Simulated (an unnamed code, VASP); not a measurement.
## SiTe2: VASP beside the unnamed code

One calculation is typed for both programs; each brings its own data sets. How far apart do they land? The cell is generated by rule, not measured, and may not be a known phase. The cell is taken from a series of runs on this material, whose earlier steps may have relaxed, scaled, displaced or heated it; both programs get it as it stands.

Calculated with the unnamed code; plane waves, with VASP 6.6.1 beside it; LDA.

## 1. The structure

The structure is cubic, space group Fm-3m (No. 225). The conventional cell has a = 6.793 Å, b = 6.793 Å, c = 6.793 Å, α = 90.00°, β = 90.00°, γ = 90.00°. Si has 8 Te at 2.94 Å nearest. Nearest to Te lie 4 Si at 2.94 Å. Farther neighbours and most contacts between anions are not listed.

## 2. The unnamed code: relaxation of cell and atoms, LDA

Unnamed-code runs on norm-conserving files, of PseudoDojo where its log says so.

The relaxed volume is the usual yardstick between codes: in a stiff, nearly cubic crystal its relative difference is about their pressure difference at one cell divided by the bulk modulus.

input.yaml reads:

```yaml
crystal:
  lattice:
    - [0.0, 3.3965750065, 3.3965750065]
    - [3.3965750065, 0.0, 3.3965750065]
    - [3.3965750065, 3.3965750065, 0.0]
  atoms:
    - { symbol: Si, position: [0.0, 0.0, 0.0] }
    - { symbol: Te, position: [0.25, 0.25, 0.25] }
    - { symbol: Te, position: [0.75, 0.75, 0.75] }
kpoints:
  mp_grid: { grid: [10, 10, 10] }
hamiltonian:
  xc: lda
  pseudopotentials: { kind: nc, accuracy: standard }
scf:
  occupations: { method: gaussian, width: 0.1 }
output:
  forces: true
  stress: true
  eigenvalues: true
relax:
  adjacent_minimum: "off"
  f_tol: 0.003
  max_steps: 80
  cell: { stress_tol: 0.03 }
```

On the command line:

```sh
$ dft run input.yaml --threads 2 --pin off --max-ram 4096MiB --backend cpu --events-out ev --progress --plain --runs-dir out
```

Log:

```text
Engine: dft, aarch64-unknown-linux-gnu
Pseudopotentials: kind: nc
Pseudopotential: Si, nc, valence charge 4, recommended cutoff 435.38218 eV (normal), Si.nc.paw (PseudoDojo's, or run here from an input of PseudoDojo's; its table is named by hamiltonian.pseudopotentials.accuracy)
Pseudopotential: Te, nc, valence charge 16, recommended cutoff 1120 eV (normal), Te.nc.paw (PseudoDojo's, or run here from an input of PseudoDojo's; its table is named by hamiltonian.pseudopotentials.accuracy)
Functional definition: SPW92
  exchange = slater_x
  correlation = pw_c
Crystal: 3 atoms, lattice volume = 78.371 Å³
Basis set: ecut = 1120 eV, 6615 PW (Γ)
Bands: 22, of which v1, the nominal top of the filled ones, is band 18 counted from 1 (17 counted from 0)
Symmetry: 48 space group operations
Space group: Fm-3m (ITA 225), of the structure as read, at distance tolerance 4.3e-5 Å
k-points: 47 of 1000
Non-local potential: Si, projectors of the file, l = 0: 2, l = 1: 2, l = 2: 2
Non-local potential: Te, projectors of the file, l = 0: 3, l = 1: 2, l = 2: 2, l = 3: 2
Initial density: superposition of atomic densities (chi_scale 0.1, normalization cell, long waves kept (reshape's long-wave potential 0.00 eV rms))
Initial wavefunctions: pseudopotential atomic-orbital guess
Functional: x = slater, c = lda
SCF iter   1: F=—  HF=-5805.365296 eV  |F-HF|=—  |Δ(HF+E_count)|=         —  Δρ=1.53e-2  dr2=3.28e-1  ethr=3.10e-3  ⟨swp⟩=6.6  Hψ=4928  notcnv=0
preconditioner: auto → LDOS  [metal: Δε(μ)=0.020 eV  Ē_g=7.849 eV  σ=0.100 eV  W_gap=0.11  n_scr=14 (ndim 8)  ℏωp=16.8 eV  f_vac=0.017  D(μ)=1.51/eV (n_scr^D=14)  β→1.0]
SCF iter   2: F=—  HF=-5805.268398 eV  |F-HF|=—  |Δ(HF+E_count)|=   9.69e-2  Δρ=3.16e-3  dr2=6.49e-3  ethr=9.12e-4  ⟨swp⟩=3.0  Hψ=1826  notcnv=0  defer=10
SCF iter   3: F=—  HF=-5805.267674 eV  |F-HF|=—  |Δ(HF+E_count)|=   7.24e-4  Δρ=6.19e-4  dr2=2.32e-4  ethr=1.80e-5  ⟨swp⟩=2.1  Hψ=1339  notcnv=0  defer=10
SCF iter   4: F=—  HF=-5805.267633 eV  |F-HF|=—  |Δ(HF+E_count)|=   4.13e-5  Δρ=3.88e-5  dr2=5.22e-7  ethr=6.44e-7  ⟨swp⟩=2.2  Hψ=1515  notcnv=0  defer=10
SCF iter   5: F=—  HF=-5805.267571 eV  |F-HF|=—  |Δ(HF+E_count)|=   6.15e-5  Δρ=7.17e-6  dr2=1.79e-8  ethr=2.78e-10  ⟨swp⟩=7.7  Hψ=5818  notcnv=0
SCF iter   6: F=-5805.267571 eV  HF=-5805.267571 eV  |F-HF|=1.63e-10  |Δ(HF+E_count)|=   3.85e-9  Δρ=1.12e-6  dr2=2.79e-10  ethr=4.98e-11  ⟨swp⟩=2.0  Hψ=3610  notcnv=0
SCF 1 converged in 6 iterations: F = -5805.267571 eV  dr2 = 2.79e-10
relax step   1: F+E_penalty+E_count = -5805.26757148 eV  Δ(F+E_penalty+E_count) = +0.000e0 eV  max|allowed force component| = 4.318e-17 eV/Å  Δτ_max = 0.0000 Å  P = -0.002 GPa  Ω = 78.371 Å³  (6 SCF iters, dr2 threshold 1.00e-7 eV, accepted)
Initial density: handed on by an earlier stage of this run
Initial wavefunctions: pseudopotential atomic-orbital guess (no wavefunctions were taken with the density)
iter 1 solved again at ethr=3.68e-8 eV; its pass at ethr=3.10e-3 eV (dr2=1.32e-5 eV) is discarded
SCF iter   1: F=—  HF=-5805.267630 eV  |F-HF|=—  |Δ(HF+E_count)|=         —  Δρ=1.13e-6  dr2=2.75e-10  ethr=3.68e-8  ⟨swp⟩=4.3  Hψ=8518  notcnv=0
eigensolver tolerance schedule: the retry pair's looser diagonalisation over-reported the residual by 48193.89 of it (diagonalisation noise at 1.34 of the residual, at the tolerance the schedule requests for it); recorded, not acted on — ethr = c·dr2/N_el stays at c = 1.0e-1
preconditioner: auto → LDOS  [metal: Δε(μ)=0.030 eV  Ē_g=7.896 eV  σ=0.100 eV  W_gap=0.17  n_scr=14 (ndim 8)  ℏωp=16.8 eV  f_vac=0.024  D(μ)=1.63/eV (n_scr^D=14)  β→1.0]
SCF iter   2: F=—  HF=-5805.267571 eV  |F-HF|=—  |Δ(HF+E_count)|=   5.88e-5  Δρ=2.28e-7  dr2=1.48e-11  ethr=1.00e-12  ⟨swp⟩=3.9  Hψ=3052  notcnv=0
SCF iter   3: F=-5805.267571 eV  HF=-5805.267571 eV  |F-HF|=9.09e-13  |Δ(HF+E_count)|=  9.09e-13  Δρ=4.05e-8  dr2=6.28e-13  ethr=1.00e-12  ⟨swp⟩=8.3  Hψ=5771  notcnv=0
SCF 2 converged in 3 iterations: F = -5805.267571 eV  dr2 = 6.28e-13
relax step   2: F+E_penalty+E_count = -5805.26757148 eV  Δ(F+E_penalty+E_count) = -6.821e-11 eV  max|allowed force component| = 3.701e-17 eV/Å  Δτ_max = 0.0000 Å  P = -0.002 GPa  Ω = 78.371 Å³  stress off target by 2.05e-3 GPa  SCF on the basis re-selected at this cell (its energy is not comparable with the rows above)  (3 SCF iters)
basis re-selected at this cell: Δ(F+E_penalty+E_count) = -6.821e-11 eV, ΔP = +0.000 GPa vs the last step (what re-selecting the basis moved, of the pressure what is left beyond the Pulay correction that the steps carried, after the strain that the cell walked since its last selection, with what the two solves' SCF thresholds leave and, on support functions, any second-order correction that the steps lacked; it is no  [...]
SCF converged after 3 iterations
Free energy (F): -5805.267571 eV
Harris-Foulkes:  -5805.267571 eV  (|F-HF|=9.09e-13)
Internal energy: -5805.259401 eV  (E = F + TS)
E sigma→0 (E₀):  -5805.263486 eV
Entropy (-TS):   -0.008170 eV (-2.723 meV/atom)
Fermi energy:    9.781052 eV
--- Per-component energies (eV) ---
  E_band       = -477.243546
  E_kinetic    = 3132.066597
  E_local      = -4105.623586  (includes V_loc(G=0)·N_el)
  E_nonlocal   = -1554.738672
  E_hartree    = 1456.325638
  E_xc         = -1358.630067
  E_vxc        = -861.599170  (∫ρ·V_xc dr)
  E_ewald      = -3374.659311
  E_smearing   = -0.008170  (= −TS)
  E_closure    = -0.000000  (closes the sum)
  Σ components = -5805.267571   (vs F -5805.267571, Δ=0.00e0)
--- Forces (eV/Å), atoms counted from 1 ---
  atom   1  Si    -0.00000000    -0.00000000     0.00000000
  atom   2  Te     0.00000000     0.00000000     0.00000000
  atom   3  Te    -0.00000000     0.00000000     0.00000000
  max |Σ_I F_I| component: 9.25e-17 eV/Å
--- Stress (GPa, compression-positive) ---
       -0.002054      -0.000000       0.000000
        0.000000      -0.002054       0.000000
        0.000000       0.000000      -0.002054
  P = ⅓ Tr σ = -0.0021 GPa (-0.021 kbar)
--- Band table (eV; the first three rows and the last of 47) ---
  k-point 0: bands = [... 14 lower, 6.2771, 6.2771, 7.8046, 7.8046, 7.8046, 11.3011, 11.3011, 11.3011]
  k-point 1: bands = [... 14 lower, 6.2243, 6.2470, 7.8096, 7.8096, 8.5848, 11.2363, 11.2363, 11.2542]
  k-point 2: bands = [... 14 lower, 6.1184, 6.4881, 7.7369, 7.7369, 9.7103, 11.3207, 11.3207, 11.5014]
  k-point 46: bands = [... 14 lower, 5.9526, 7.5548, 8.5237, 10.8689, 11.4762, 11.5232, 13.2621, 13.5117]
--- Relaxed structure (1 steps of the walk, 1 accepted, 1 SCFs on fresh bases) ---
  F+E_penalty+E_count = -5805.26757148 eV   max|allowed force component| = 3.701e-17 eV/Å   (the final SCF, on the basis selected at the relaxed cell)
  cell:  # Å, volume = 78.3707 Å³
    - [0.0, 3.3965750065, 3.3965750065]
    - [3.3965750065, 0.0, 3.3965750065]
    - [3.3965750065, 3.3965750065, 0.0]
  atoms:
    - { symbol: Si, position: [0.0, 0.0, 0.0] }
    - { symbol: Te, position: [0.25, 0.25, 0.25] }
    - { symbol: Te, position: [0.75, 0.75, 0.75] }
```

Run time: 20 s. Hardware: 2 threads of Arm Neoverse V2, shared host; peak memory 0.56 GiB.

Reading the cycles: dr2 is the Hartree energy of the density residual (eV), the measure of convergence; HF is the Harris–Foulkes estimate of the energy, which meets the free energy F at convergence.

## 3. VASP: relaxation of cell and atoms, LDA

The same cell, functional (in two slightly different forms), mesh and smearing now go to VASP, with its own data sets.

Lines of VASP's logs that name or quote its potential files are left out.

INCAR reads:

```
SYSTEM = SiTe2
PREC = Accurate
ENCUT = 500
EDIFF = 1E-07
NELM = 120
ISMEAR = 0
SIGMA = 0.1
LREAL = .FALSE.
ALGO = Normal
GGA = PW92
NBANDS = 14
LORBIT = 11
LWAVE = .FALSE.
LCHARG = .FALSE.
ISIF = 3
IBRION = 2
NSW = 80
EDIFFG = -0.005
LASPH = .TRUE.
GGA_COMPAT = .FALSE.
NELMIN = 4
KPAR = 2
```

POSCAR reads:

```
SiTe2
1.0
    0.0000000000      3.3965750000      3.3965750000
    3.3965750000      0.0000000000      3.3965750000
    3.3965750000      3.3965750000      0.0000000000
Si Te
1 2
Direct
    0.0000000000      0.0000000000      0.0000000000
    0.2500000000      0.2500000000      0.2500000000
    0.7500000000      0.7500000000      0.7500000000
```

KPOINTS reads:

```
Automatic mesh
0
Gamma
10 10 10
0 0 0
```

The projector-augmented-wave data sets are Si and Te (LDA family, release 64).

On the command line:

```sh
$ mpirun -np 2 vasp_std
```

Log:

```text
[banner, memory and clock lines left out]
running    2 mpi-ranks, on    1 nodes
 distrk:  each k-point on    1 cores,    2 groups
 distr:  one band on    1 cores,    1 groups

 POSCAR found type information on POSCAR SiTe
 POSCAR found :  2 types and       3 ions
|                                                                             |
|               ----> ADVICE to this user running VASP <----                  |
|                                                                             |
|     You enforced a specific xc type in the INCAR file but a different       |
|     [... a line on the potential file left out ...]
|     I HOPE YOU KNOW WHAT YOU ARE DOING!                                     |
|                                                                             |

 LDA part: xc-table for (Slater(with rela. corr.)+PW92), standard interpolation
 POSCAR, INCAR and KPOINTS ok, starting setup
 FFT: planning ... GRIDC
 FFT: planning ... GRID_SOFT
 FFT: planning ... GRID
 WAVECAR not read
 entering main loop
       N       E                     dE             d eps       ncg     rms          rms(c)
DAV:   1     0.518008690386E+02    0.51801E+02   -0.56250E+03  1316   0.874E+02
DAV:   2    -0.878761382610E+01   -0.60588E+02   -0.55692E+02  1734   0.136E+02
DAV:   3    -0.123763498508E+02   -0.35887E+01   -0.34798E+01  1652   0.343E+01
DAV:   4    -0.124413409199E+02   -0.64991E-01   -0.64971E-01  1718   0.551E+00
DAV:   5    -0.124426595935E+02   -0.13187E-02   -0.13187E-02  1714   0.737E-01    0.102E+01
DAV:   6    -0.123959504383E+02    0.46709E-01   -0.35995E-02  1598   0.114E+00    0.619E+00
DAV:   7    -0.123835831793E+02    0.12367E-01   -0.27961E-02  1628   0.901E-01    0.676E-01
DAV:   8    -0.123827274518E+02    0.85573E-03   -0.31679E-03  1550   0.380E-01    0.253E-01
DAV:   9    -0.123827544197E+02   -0.26968E-04   -0.33284E-04  1660   0.104E-01    0.172E-01
DAV:  10    -0.123827478611E+02    0.65586E-05   -0.14587E-05  1592   0.236E-02    0.362E-02
DAV:  11    -0.123827481031E+02   -0.24201E-06   -0.73376E-07  1666   0.549E-03    0.553E-03
DAV:  12    -0.123827480631E+02    0.40019E-07   -0.51634E-08   988   0.154E-03
   1 F= -.12382748E+02 E0= -.12378721E+02  d E =-.123827E+02
 curvature:   0.00 expect dE= 0.000E+00 dE for cont linesearch  0.000E+00
 trial: gam= 0.00000 g(F)=  0.150E-47 g(S)=  0.172E-03 ort = 0.000E+00 (trialstep = 0.100E+01)
 search vector abs. value=  0.172E-03
 bond charge predicted
       N       E                     dE             d eps       ncg     rms          rms(c)
DAV:   1    -0.123830756800E+02   -0.32758E-03   -0.57711E-03  1388   0.352E-01    0.944E-02
DAV:   2    -0.123828816908E+02    0.19399E-03   -0.28251E-04  1394   0.102E-01    0.502E-02
DAV:   3    -0.123828171127E+02    0.64578E-04   -0.10422E-04  1502   0.483E-02    0.266E-02
DAV:   4    -0.123828077793E+02    0.93334E-05   -0.12277E-05  1596   0.171E-02    0.384E-02
DAV:   5    -0.123828065814E+02    0.11979E-05   -0.19762E-06  1864   0.726E-03    0.163E-02
DAV:   6    -0.123828065272E+02    0.54268E-07   -0.19593E-07  1112   0.242E-03
   2 F= -.12382807E+02 E0= -.12378756E+02  d E =-.584641E-04
 trial-energy change:   -0.000058  1 .order   -0.000058   -0.000172    0.000055
 step:   0.7581(harm=  0.7581)  dis= 0.00000  next Energy=   -12.382813 (dE=-0.651E-04)
 bond charge predicted
       N       E                     dE             d eps       ncg     rms          rms(c)
DAV:   1    -0.123828289483E+02   -0.22367E-04   -0.33839E-04  1382   0.854E-02    0.229E-02
DAV:   2    -0.123828175755E+02    0.11373E-04   -0.16541E-05  1382   0.246E-02    0.120E-02
DAV:   3    -0.123828137622E+02    0.38133E-05   -0.61812E-06  1532   0.118E-02    0.654E-03
DAV:   4    -0.123828132260E+02    0.53620E-06   -0.70932E-07  1564   0.411E-03    0.933E-03
DAV:   5    -0.123828131554E+02    0.70648E-07   -0.94818E-08   814   0.174E-03
   3 F= -.12382813E+02 E0= -.12378769E+02  d E =-.650923E-04
 curvature:  -0.38 expect dE=-0.163E-08 dE for cont linesearch -0.163E-08
 trial: gam=-0.00499 g(F)=  0.157E-46 g(S)=  0.431E-08 ort = 0.860E-06 (trialstep = 0.952E+00)
 search vector abs. value=  0.100E-09
 reached required accuracy - stopping structural energy minimisation
```

Parts of OUTCAR (step 3):

```text
ion  position               nearest neighbor table
   1  0.000  0.000  0.000-   3 2.94   3 2.94   3 2.94   2 2.94   2 2.94   2 2.94   3 2.94   2 2.94

  LATTYP: Found a face centered cubic cell.
 ALAT       =     6.7931500000

 Subroutine GETGRP returns: Found 48 space group operations
 (whereof 48 operations were pure point group operations)

The static configuration has the point symmetry O_h .

 Found     47 irreducible k-points:

   k-points           NKPTS =     47   k-points in BZ     NKDIM =     47   number of bands    NBANDS=     14

   dimension x,y,z NGX =    36 NGY =   36 NGZ =   36
   dimension x,y,z NGXF=    72 NGYF=   72 NGZF=   72

   ENCUT  =  500.0 eV  36.75 Ry    6.06 a.u.   8.76  8.76  8.76*2*pi/ulx,y,z

   NELECT =      16.0000    total number of electrons

 k-points in reciprocal lattice and weights: Automatic mesh
   0.00000000  0.00000000  0.00000000       0.001
   0.10000000  0.00000000  0.00000000       0.008
   0.20000000  0.00000000  0.00000000       0.008
   0.30000000  0.00000000  0.00000000       0.008
   0.40000000  0.00000000  0.00000000       0.008
   0.50000000  0.00000000  0.00000000       0.004
   0.10000000  0.10000000  0.00000000       0.006
   0.20000000  0.10000000  0.00000000       0.024
   0.30000000  0.10000000  0.00000000       0.024
[...]
-0.30000000  0.40000000  0.20000000       0.024
  -0.30000000  0.50000000  0.20000000       0.012

 average (electrostatic) potential at core
       1 -84.4216       2 -88.4286       3 -88.4286

 E-fermi :   7.1444

 k-point     1 :       0.0000    0.0000    0.0000
  band No.  band energies     occupation
    ...
      5       3.6446      2.00000
      6       3.6446      2.00000
      7       5.1661      2.00000
      8       5.1661      2.00000
      9       5.1661      2.00000
     10       8.6552      0.00000
     11       8.6552      0.00000
     12       8.6552      0.00000
     13      11.3044      0.00000
     14      11.3044      0.00000

 k-point     2 :       0.1000    0.0000    0.0000
  band No.  band energies     occupation
    ...
      5       3.5915      2.00000
      6       3.6167      2.00000
      7       5.1718      2.00000
      8       5.1718      2.00000
      9       5.9471      2.00000
     10       8.5887      0.00000
     11       8.5887      0.00000
     12       8.6090      0.00000
     13      11.7363      0.00000
     14      11.7363      0.00000

 k-point     3 :       0.2000    0.0000    0.0000
  band No.  band energies     occupation
    ...
      5       3.4852      2.00000
      6       3.8612      2.00000
      7       5.1005      2.00000
      8       5.1005      2.00000
      9       7.0724      1.69168
     10       8.6702      0.00000
     11       8.6702      0.00000
     12       8.8560      0.00000
     13      12.7499      0.00000
     14      12.7499      0.00000

  Total        0.0002988      0.0002988      0.0002988     -0.0000000      0.0000000      0.0000000
  in kB        0.0060962      0.0060962      0.0060962     -0.0000000      0.0000000      0.0000000
  external PRESSURE =       0.0060962 kB  Pullay stress =       0.0000000 kB

  energy-cutoff  :      500.00
  volume of cell :       78.54
      direct lattice vectors                 reciprocal lattice vectors
     0.000000000  3.399044824  3.399044824    -0.147100149  0.147100149  0.147100149
     3.399044824  0.000000000  3.399044824     0.147100149 -0.147100149  0.147100149
     3.399044824  3.399044824 -0.000000000     0.147100149  0.147100149 -0.147100149

 POSITION                                       TOTAL-FORCE (eV/Angst)
 -----------------------------------------------------------------------------------
      0.00000      0.00000      0.00000        -0.000000     -0.000000     -0.000000
      1.69952      1.69952      1.69952         0.000000      0.000000      0.000000
      5.09857      5.09857      5.09857        -0.000000     -0.000000     -0.000000
 -----------------------------------------------------------------------------------
    total drift:                                0.000000      0.000000      0.000000

  FREE ENERGIE OF THE ION-ELECTRON SYSTEM (eV)
  ---------------------------------------------------
  free  energy   TOTEN  =       -12.3828131554 eV

  energy  without entropy=      -12.3747240062  energy(sigma->0) =      -12.37876858

 reached required accuracy - stopping structural energy minimisation

 total charge
# of ion       s       p       d       tot
------------------------------------------
    1        0.951   0.576   0.000   1.526
    2        1.435   1.832   0.058   3.325
    3        1.435   1.832   0.058   3.325
--------------------------------------------------
tot          3.820   4.240   0.115   8.176

[... 3 further parts left out ...]
```

## 4. Differences

Known differences besides the potentials themselves: the data sets hold 36 valence electrons in the unnamed code (on norm-conserving files, of PseudoDojo where its log says so) and 16 in VASP; the cutoff is 1120 eV in the unnamed code and 500 eV in VASP; VASP's log shows a relativistic correction to its local exchange, the unnamed code's none; the unnamed code adds a Pulay correction to the stress that steers its cell, VASP none. Total energies have different zeros and are not compared.

The two programs side by side:

| quantity | unnamed code | VASP | difference |
| --- | --- | --- | --- |
| volume (Å³) | 78.37 | 78.54 | -0.22 % |
| edge a after relaxation, in the typed setting (Å) | 4.803 | 4.807 | -0.07 % |

(Continued in part 2 of 2.)

[Lines on the potential files, build, host, timing and source positions are cut from VASP's logs without a mark.]

[Logs are printed without paths, hosts, clocks, repeated set-up lines and the standing remarks that a program may print on its own settings, such as how far it seeks lower states.]

[Hosts, paths, dates, database ids (printed as entryN), source tags and the programs' standing remarks are cut or masked in the printed files.]

[VASP runs that did not converge can be left out without a line of their own.]
